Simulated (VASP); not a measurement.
Computed with PBEsol GGA, VASP's PBE PAW potentials (set 64) (plane waves; VASP 6.6.1).

Input for VASP

File POSCAR:
```
GaN
3.1818630
  1.0000000690   0.0000000000   0.0000000000
 -0.5000000345   0.8660253415   0.0000000000
  0.0000000000   0.0000000000   1.6285130517
Ga N
2 2
Cartesian
  0.5000005345   0.2886748252   0.8128039491
 -0.0000005000   0.5773505163   1.6270604749
  0.5000005345   0.2886748252   1.4264014971
 -0.0000005000   0.5773505163   0.6121449712
```

File KPOINTS:
```
Regular mesh
0
G
9 9 5
```

**INCAR**
```
# general
SYSTEM  =GaN
PREC    =Accurate
ENCUT   =520
LREAL   =.False.
LASPH   =.True.   # aspherical one-centre terms

# electronic loop
EDIFF   =1E-7   # SCF stop (eV)
NELM    =100   # most electronic steps
ALGO    =Normal
LMAXMIX =4

# smearing
ISMEAR  =0
SIGMA   =0.01   # width (eV)

# functional
GGA     =PS   # PBEsol

# ions
ISIF    =2   # forces and stress, cell fixed

# output
LWAVE   =.False.
LCHARG  =.False.

# other
LCALCPOL=.True.
DIPOL   =0.123 0.137 0.151
```

POTCAR, in this order: Ga_d N (PBE.64 set). Program: vasp_std.

The run wrote:

**OSZICAR**
```
       N       E                     dE             d eps       ncg     rms          rms(c)
DAV:   1     0.278116694660E+03    0.27812E+03   -0.18340E+04  1628   0.304E+03
DAV:   2     0.634529481113E+01   -0.27177E+03   -0.26238E+03  1768   0.532E+02
DAV:   3    -0.283497947566E+02   -0.34695E+02   -0.34335E+02  1752   0.156E+02
DAV:   4    -0.298893780446E+02   -0.15396E+01   -0.15327E+01  2242   0.336E+01
DAV:   5    -0.299162764443E+02   -0.26898E-01   -0.26888E-01  1758   0.407E+00    0.102E+01
DAV:   6    -0.262446489435E+02    0.36716E+01   -0.13428E+01  2908   0.574E+01    0.311E+00
DAV:   7    -0.263146691148E+02   -0.70020E-01   -0.15288E+00  1722   0.101E+01    0.262E+00
DAV:   8    -0.262905631060E+02    0.24106E-01   -0.28365E-01  2762   0.771E+00    0.898E-01
DAV:   9    -0.262677008472E+02    0.22862E-01   -0.11101E-01  2834   0.559E+00    0.290E-01
DAV:  10    -0.262684568389E+02   -0.75599E-03   -0.51470E-03  1838   0.760E-01    0.123E-01
DAV:  11    -0.262683821595E+02    0.74679E-04   -0.79901E-04  2494   0.535E-01    0.248E-02
DAV:  12    -0.262683873854E+02   -0.52259E-05   -0.13282E-04  1904   0.879E-02    0.128E-02
DAV:  13    -0.262683867512E+02    0.63414E-06   -0.17224E-05  2290   0.893E-02    0.297E-03
DAV:  14    -0.262683868467E+02   -0.95489E-07   -0.16847E-06  2386   0.265E-02    0.387E-03
DAV:  15    -0.262683866778E+02    0.16892E-06   -0.48232E-07  1974   0.624E-03    0.284E-04
DAV:  16    -0.262683866804E+02   -0.26066E-08   -0.31591E-08  1014   0.412E-03
   1 F= -.26268387E+02 E0= -.26268387E+02  d E =-.267065E-15
```

File OUTCAR:
```
------------------------ aborting loop because EDIFF is reached ----------------------------------------
  FORCE on cell =-STRESS in cart. coord.  units (eV):
  Direction    XX          YY          ZZ          XY          YZ          ZX
  --------------------------------------------------------------------------------------
  Total       -0.0123939     -0.0123939      0.0239713      0.0000000      0.0000000      0.0000000
  in kB       -0.4370714     -0.4370712      0.8453476      0.0000000      0.0000000      0.0000000
  external PRESSURE =      -0.0095983 kB  Pullay stress =       0.0000000 kB
  volume of cell :       45.43
      direct lattice vectors                 reciprocal lattice vectors
     3.181863219  0.000000000  0.000000000     0.314281266  0.181450399  0.000000000
    -1.590931610  2.755573991  0.000000000     0.000000000  0.362900798  0.000000000
     0.000000000  0.000000000  5.181705424     0.000000000  0.000000000  0.192986656
 POSITION                                       TOTAL-FORCE (eV/Angst)
 -----------------------------------------------------------------------------------
      1.59093      0.91852      2.58623        -0.000000      0.000000      0.005260
     -0.00000      1.83705      5.17708         0.000000     -0.000000      0.005260
      1.59093      0.91852      4.53861        -0.000000     -0.000000     -0.005260
     -0.00000      1.83705      1.94776         0.000000      0.000000     -0.005260
 -----------------------------------------------------------------------------------
    total drift:                               -0.001037      0.000598     -0.000595
  FREE ENERGIE OF THE ION-ELECTRON SYSTEM (eV)
  ---------------------------------------------------
  free  energy   TOTEN  =       -26.2683866804 eV

  energy  without entropy=      -26.2683866804  energy(sigma->0) =      -26.26838668

            Ionic dipole moment: p[ion]=(    -6.24282   -13.59049    11.91652 ) |e| Angst

 Total electronic dipole moment: p[elc]=(    -0.00001    -0.00000     5.16269 ) |e| Angst
```
(Selected blocks of OUTCAR.)

The structure comes from a computed database's GaN entry (P6_3mc); how it stands against other phases isn't given here. It was relaxed first.
